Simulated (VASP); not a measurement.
AgI (zinc blende): computed properties

Calculation: PBE GGA, VASP's PBE PAW potentials (set 64) (plane waves; VASP).

- space group: F-43m (216)
- cell: a = 6.615 Å, b = 6.615 Å, c = 6.615 Å, α = 90.00°, β = 90.00°, γ = 90.00°
- volume per atom: 36.19 Å³/atom
- band gap (over mesh and band path): 1.34 eV
- smallest direct gap (over mesh and band path): 1.34 eV
- band-edge character: direct, Γ to Γ
- density: 5.39 g/cm³
- optical Γ-point spectrum (without LO–TO splitting, which would raise the LO mode): 91 (×3) cm⁻¹

```
CELL_PARAMETERS angstrom
      0.00000     3.30758     3.30758
      3.30758     0.00000     3.30758
      3.30758     3.30758     0.00000
ATOMIC_POSITIONS crystal
  Ag 0.00000 0.00000 0.00000
  I  0.25000 0.25000 0.25000
```

Unless said otherwise, spin-orbit coupling is left out, though it shifts the bands of the heavy elements here.

The compound is AgI in the zinc blende structure, whereas wurtzite is the usual form. It was relaxed first, which changed the volume by +5 %. Symmetry was kept, so distortions that lower it aren't found.
